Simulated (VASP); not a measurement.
Given:

```xyz
3
Lattice="3.3212 0.0000 0.0000 -1.6606 2.8763 0.0000 0.0000 0.0000 21.5632" Properties=species:S:1:pos:R:3 pbc="T T T"
W      1.6606     0.9588    10.7816
Se     0.0000     1.9175    12.4616
Se     0.0000     1.9175     9.1017
```

The numbers are results of PBE GGA, VASP's PBE PAW potentials (set 64) (plane waves; VASP), not measurements. Settings: PREC = Normal, 400 eV cut-off, 12×12×1 Γ-centred mesh, Gaussian smearing of 0.050 eV, potentials W_sv Se.

### Question
Estimate the energy per atom (σ→0).

### Answer

The energy per atom (σ→0) is -7.208 eV/atom.

Total energies compare only between runs with the same potentials, cut-off and functional.

The cell is a sheet with vacuum, built from WSe2 (2H layered).
